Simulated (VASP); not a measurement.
Given:

```xyz
3
Lattice="2.2665 -3.9257 0.0000 2.2665 3.9257 0.0000 0.0000 0.0000 5.9454" Properties=species:S:1:pos:R:3 pbc="T T T"
Te     0.6055     1.0488     4.0636
Te     3.3220     0.0000     0.0000
Te     0.6055    -1.0488     1.9818
```

Calculation: PBE GGA, VASP's PBE PAW potentials (set 64) (plane waves; VASP). Run with 480 eV cut-off, 6×6×4 Γ-centred mesh, Gaussian smearing of 0.050 eV, potentials Te.

Question: Which forces act on the atoms, in eV/Å?

Answer: 
```json
[
 {"atom": "Te1", "Fx": "0.092", "Fy": "0.011", "Fz": "-0.499"},
 {"atom": "Te2", "Fx": "-0.099", "Fy": "-0.050", "Fz": "0.282"},
 {"atom": "Te3", "Fx": "0.006", "Fy": "0.040", "Fz": "0.217"}
]
```

Question: Give the stress tensor in GPa (positive for a compressed cell).

Answer: 
```
 0.46   0.22  -0.51
 0.22  -0.21  -0.81
-0.51  -0.81   0.17
```
The pressure is its mean diagonal, 0.14 GPa.

The compound is Te in the trig structure. This cell was strained or had an atom moved on purpose.
